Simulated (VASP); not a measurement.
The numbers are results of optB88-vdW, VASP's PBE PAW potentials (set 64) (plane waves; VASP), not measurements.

A VASP calculation is set up with these files.

KPOINTS:
```
Automatic mesh
0
Gamma
9 9 2
0 0 0
```

### INCAR
```
ALGO = Normal   ! blocked Davidson
LMAXMIX = 4   ! l cut-off of mixed one-centre charges
LASPH = .True.   ! aspherical one-centre terms
PARAM1 = 0.1833333333
LREAL = .False.   ! projection in real space or not
AGGAC = 0.0
ISIF = 2
LORBIT = 11   ! lm-projected
ENCUT = 520   ! plane-wave cut-off (eV)
NELM = 100   ! most electronic steps
LUSE_VDW = .True.
LWAVE = .False.
PARAM2 = 0.22
PREC = Accurate
LEFG = .True.
EDIFF = 1E-7   ! SCF stop (eV)
NEDOS = 601   ! DOS grid
GGA = BO
SYSTEM = MoSe2
LCHARG = .True.
ISMEAR = -5
```

**POSCAR**
```
MoSe2
1
    1.6667491897    -2.8868947181     0.0000000000
    1.6667491897     2.8868947181     0.0000000000
    0.0000000000     0.0000000000    13.1773508993
Mo Se
2 4
Direct
  0.3333330000   0.6666670000   0.2500000000
  0.6666670000   0.3333330000   0.7500000000
  0.3333330000   0.6666670000   0.8773122637
  0.6666670000   0.3333330000   0.3773122637
  0.6666670000   0.3333330000   0.1226877363
  0.3333330000   0.6666670000   0.6226877363
```

POTCAR, in this order: Mo_sv Se (PBE.64 set). Program: vasp_std.

The run wrote:

OSZICAR:
```
       N       E                     dE             d eps       ncg     rms          rms(c)
DAV:   1     0.450855381851E+03    0.45086E+03   -0.29128E+04  1688   0.156E+03
DAV:   2    -0.417930937836E+01   -0.45503E+03   -0.44555E+03  1848   0.378E+02
DAV:   3    -0.285730900946E+02   -0.24394E+02   -0.24229E+02  1947   0.750E+01
DAV:   4    -0.290832688468E+02   -0.51018E+00   -0.50855E+00  1839   0.105E+01
DAV:   5    -0.290956497104E+02   -0.12381E-01   -0.12375E-01  2009   0.143E+00    0.226E+01
DAV:   6    -0.279571131773E+02    0.11385E+01   -0.20592E+01  1620   0.218E+01    0.755E+00
DAV:   7    -0.273816857549E+02    0.57543E+00   -0.12934E+01  1679   0.161E+01    0.645E+00
DAV:   8    -0.270208096664E+02    0.36088E+00   -0.15328E+00  1940   0.619E+00    0.169E+00
DAV:   9    -0.270231076695E+02   -0.22980E-02   -0.18062E-01  2001   0.199E+00    0.866E-01
DAV:  10    -0.270183395437E+02    0.47681E-02   -0.33639E-02  1932   0.981E-01    0.131E-01
DAV:  11    -0.270185693056E+02   -0.22976E-03   -0.99360E-04  1777   0.179E-01    0.559E-02
DAV:  12    -0.270185460807E+02    0.23225E-04   -0.27102E-04  1914   0.929E-02    0.105E-02
DAV:  13    -0.270185504156E+02   -0.43349E-05   -0.20416E-05  1812   0.260E-02    0.801E-03
DAV:  14    -0.270185502476E+02    0.16800E-06   -0.27393E-06  1934   0.961E-03    0.153E-03
DAV:  15    -0.270185502081E+02    0.39498E-07   -0.35102E-07  1661   0.258E-03
   1 F= -.27018550E+02 E0= -.27018550E+02  d E =0.000000E+00
```

**OUTCAR**
```
------------------------ aborting loop because EDIFF is reached ----------------------------------------
  FORCE on cell =-STRESS in cart. coord.  units (eV):
  Direction    XX          YY          ZZ          XY          YZ          ZX
  --------------------------------------------------------------------------------------
  Total       -0.0413829     -0.0413829     -0.0127311      0.0000000     -0.0000000     -0.0000000
  in kB       -0.5228441     -0.5228443     -0.1608485      0.0000000     -0.0000000     -0.0000000
  external PRESSURE =      -0.4021790 kB  Pullay stress =       0.0000000 kB
  volume of cell :      126.81
      direct lattice vectors                 reciprocal lattice vectors
     1.666749190 -2.886894718  0.000000000     0.299985147 -0.173196479  0.000000000
     1.666749190  2.886894718  0.000000000     0.299985147  0.173196479  0.000000000
     0.000000000  0.000000000 13.177350899     0.000000000  0.000000000  0.075887787
  FREE ENERGIE OF THE ION-ELECTRON SYSTEM (eV)
  ---------------------------------------------------
  free  energy   TOTEN  =       -27.0185502081 eV

  energy  without entropy=      -27.0185502081  energy(sigma->0) =      -27.01855021

 total charge

# of ion       s       p       d       tot
------------------------------------------
    1        2.267   6.168   3.929  12.364
    2        2.267   6.168   3.929  12.364
    3        1.486   2.325   0.058   3.870
    4        1.486   2.325   0.058   3.870
    5        1.486   2.325   0.058   3.870
    6        1.486   2.325   0.058   3.870
--------------------------------------------------
tot         10.478  21.639   8.091  40.208

 Electric field gradients after diagonalization (V/A^2)
 (convention: |V_zz| > |V_xx| > |V_yy|)
----------------------------------------------------------------------
 ion       V_xx      V_yy      V_zz     asymmetry (V_yy - V_xx)/ V_zz
----------------------------------------------------------------------
   1      37.009    37.002   -74.011       0.000
   2      37.009    37.002   -74.011       0.000
   3      45.359    45.359   -90.718       0.000
   4      45.359    45.359   -90.718       0.000
   5      45.359    45.359   -90.718       0.000
   6      45.359    45.359   -90.718       0.000
```
(Selected blocks of OUTCAR.)

The compound is MoSe2 in the 2H layered structure. It was relaxed first.
